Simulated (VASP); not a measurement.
A convergence study with VASP on FePt (L1_0): one setting is varied, all else stays as given below, so the limit is that of these other settings. ε∞ is the independent-particle value.

```
CELL_PARAMETERS angstrom
      2.72000     0.00000     0.00000
      0.00000     2.72000     0.00000
      0.00000     0.00000     3.71000
ATOMIC_POSITIONS crystal
  Fe 0.00000 0.00000 0.00000
  Pt 0.50000 0.50000 0.50000
```
Starting moments (μB, in the order of the record's atoms Fe Pt): 3.0 0.0.

These are PBE GGA, VASP's PBE PAW potentials (set 64) (plane waves; VASP) values and carry that method's errors. The tightest run used: 550 eV cut-off, 11×11×8 Γ-centred mesh, first-order Methfessel-Paxton smearing of 0.10 eV, potentials Fe Pt.

```json
[
 {"setting": "NBANDS = 10", "E (eV/atom)": "-7.1671", "moment (μB)": "1.991", "bands": "10"},
 {"setting": "NBANDS = 11", "E (eV/atom)": "-7.3830", "moment (μB)": "3.117", "bands": "11"},
 {"setting": "NBANDS = 13", "E (eV/atom)": "-7.3993", "moment (μB)": "3.234", "bands": "13"}
]
```

Q: These are the cheaper rows. Estimate the results at NBANDS = 137, and how far the last row shown lies from them.

A: 
```csv
quantity,tightest run,last row shown is off by
E (eV/atom),-7.3993,0.0000
moment (μB),3.234,0.000
```

VASP warned of too few bands at NBANDS = 10; NBANDS = 11.

Left out are rungs that failed or repeat a setting and relaxations that didn't move; long series are thinned to 24 rows.

The compound is FePt in the L1_0 structure. The cell was not relaxed at this level. The spin order is the one that the start imposed; others were not tried in this run.
